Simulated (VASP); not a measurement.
Output of a VASP run:

### OSZICAR
```
       N       E                     dE             d eps       ncg     rms          rms(c)
DAV:   1     0.949516370666E+01    0.94952E+01   -0.30093E+03   256   0.749E+02
DAV:   2    -0.524944024017E+01   -0.14745E+02   -0.14174E+02   384   0.678E+01
DAV:   3    -0.552425287195E+01   -0.27481E+00   -0.27481E+00   328   0.104E+01
DAV:   4    -0.552548293556E+01   -0.12301E-02   -0.12301E-02   400   0.815E-01
DAV:   5    -0.552548646235E+01   -0.35268E-05   -0.35268E-05   360   0.302E-02    0.360E+00
DAV:   6    -0.502907763275E+01    0.49641E+00   -0.12451E+00   272   0.482E+00    0.207E+00
DAV:   7    -0.496684119045E+01    0.62236E-01   -0.43562E-01   312   0.306E+00    0.100E+00
DAV:   8    -0.497058314058E+01   -0.37420E-02   -0.11268E-02   296   0.929E-01    0.207E-01
DAV:   9    -0.497058386079E+01   -0.72021E-06   -0.10494E-04   368   0.740E-02    0.136E-01
DAV:  10    -0.497065929310E+01   -0.75432E-04   -0.17263E-04   280   0.899E-02    0.354E-02
DAV:  11    -0.497065630213E+01    0.29910E-05   -0.47677E-06   312   0.123E-02    0.213E-02
DAV:  12    -0.497065501637E+01    0.12858E-05   -0.11326E-05   272   0.164E-02    0.635E-03
DAV:  13    -0.497065504502E+01   -0.28648E-07   -0.22893E-07   344   0.409E-03
   1 F= -.49706550E+01 E0= -.49706105E+01  d E =-.891352E-04
```

OUTCAR:
```
------------------------ aborting loop because EDIFF is reached ----------------------------------------
  FORCE on cell =-STRESS in cart. coord.  units (eV):
  Direction    XX          YY          ZZ          XY          YZ          ZX
  --------------------------------------------------------------------------------------
  Total        1.4561244      1.4561244      1.4561244     -0.0000000      0.0000000      0.0000000
  in kB       39.0087865     39.0087865     39.0087865     -0.0000000      0.0000000      0.0000000
  external PRESSURE =      39.0087865 kB  Pullay stress =       0.0000000 kB
  volume of cell :       59.81
      direct lattice vectors                 reciprocal lattice vectors
     0.000000000  3.103884405  3.103884405    -0.161088473  0.161088473  0.161088473
     3.103884405  0.000000000  3.103884405     0.161088473 -0.161088473  0.161088473
     3.103884405  3.103884405  0.000000000     0.161088473  0.161088473 -0.161088473
  FREE ENERGIE OF THE ION-ELECTRON SYSTEM (eV)
  ---------------------------------------------------
  free  energy   TOTEN  =        -4.9706550450 eV

  energy  without entropy=       -4.9705659098  energy(sigma->0) =       -4.97061048
```
(Selected blocks of OUTCAR.)

**POSCAR**
```
Mg2Si
1
    0.0000000000     3.1038844050     3.1038844050
    3.1038844050     0.0000000000     3.1038844050
    3.1038844050     3.1038844050     0.0000000000
Mg Si
2 1
Direct
  0.2500000000   0.2500000000   0.2500000000
  0.7500000000   0.7500000000   0.7500000000
  1.0000000000   0.0000000000   0.0000000000
```

Task: Reconstruct the remaining input files.

Result: One answer among several that fit: the input of the run itself, optB86b-vdW, plane waves, VASP's PBE PAW potentials (set 64).

KPOINTS:
```
Automatic mesh
0
Gamma
6 6 6
0 0 0
```

INCAR:
```
SYSTEM = Mg2Si
PREC = Accurate
ENCUT = 520
EDIFF = 1E-7
NELM = 100
ALGO = Normal
LREAL = .FALSE.
LASPH = .TRUE.
ISMEAR = 0
SIGMA = 0.05
GGA = MK
PARAM1 = 0.1234
PARAM2 = 1.0
LUSE_VDW = .TRUE.
AGGAC = 0.0
LWAVE = .FALSE.
LCHARG = .FALSE.
ISIF = 2
```

POTCAR, in this order: Mg Si (PBE.64 set). Program: vasp_std.

The compound is Mg2Si in the antifluorite structure. This cell is one point of a volume scan, at 0.94 of the reference volume.
